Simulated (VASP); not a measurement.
Here is a VASP 6.6.1 calculation.

The input POSCAR:

```
LaN
1.0
    0.0000000000      2.8023844601      2.8023844601
    2.8023844601      0.0000000000      2.8023844601
    2.8023844601      2.8023844601      0.0000000000
La N
1 1
Direct
    0.0000000000      0.0000000000      0.0000000000
    0.2500000000      0.2500000000      0.2500000000
```

Contents of INCAR.step1:

```
PREC = Accurate
ENCUT = 520
EDIFF = 1E-5
ISMEAR = 0
SIGMA = 0.01
LREAL = F
LASPH = T
NELM = 100
ALGO = Normal
ISIF = 2
LWAVE = T
LCHARG = F
NBANDS = 15
GGA = PE
```

The input INCAR.step2:

```
PREC = Accurate
ENCUT = 520
EDIFF = 1E-7
ISMEAR = 0
SIGMA = 0.01
LREAL = F
LASPH = T
NELM = 100
ALGO = Normal
ISIF = 2
LWAVE = F
LCHARG = F
GGA = PE
LHFCALC = T
HFSCREEN = 0.2079
PRECFOCK = Normal
NBANDS = 15
ISTART = 1
```

The input KPOINTS:

```
Automatic mesh
0
Gamma
  4 4 4
```

Potentials or basis: VASP PAW PBE potentials, release 64 (La, N).

Launch:

```sh
$ cat potpaw_PBE.64/La/POTCAR potpaw_PBE.64/N/POTCAR > POTCAR
$ cp INCAR.step1 INCAR
$ mpirun -np 1 vasp_std > vasp.out
$ cp INCAR.step2 INCAR
$ mpirun -np 1 vasp_std > vasp.out
```

Q: Estimate the band gap on the k mesh.

A: 2.20 eV, indirect (least direct gap 3.20 eV).

Q: What does it give for the pressure?

A: -1.0 GPa.

Caveat: the k mesh is coarse (spacing up to 0.49 Å⁻¹), so the values aren't converged, least of all with exact exchange; the PAW data sets were made with another functional, which shifts forces and pressure a little; spin-orbit coupling is left out, which moves the levels of the heavy elements. A k mesh can miss the band edges.

Time and hardware: the HSE06 single point behind this (2 atoms in its input) took 4.8 min of wall time on one MPI rank of Intel Xeon Platinum 8488C (Sapphire Rapids). The host was shared with other jobs.
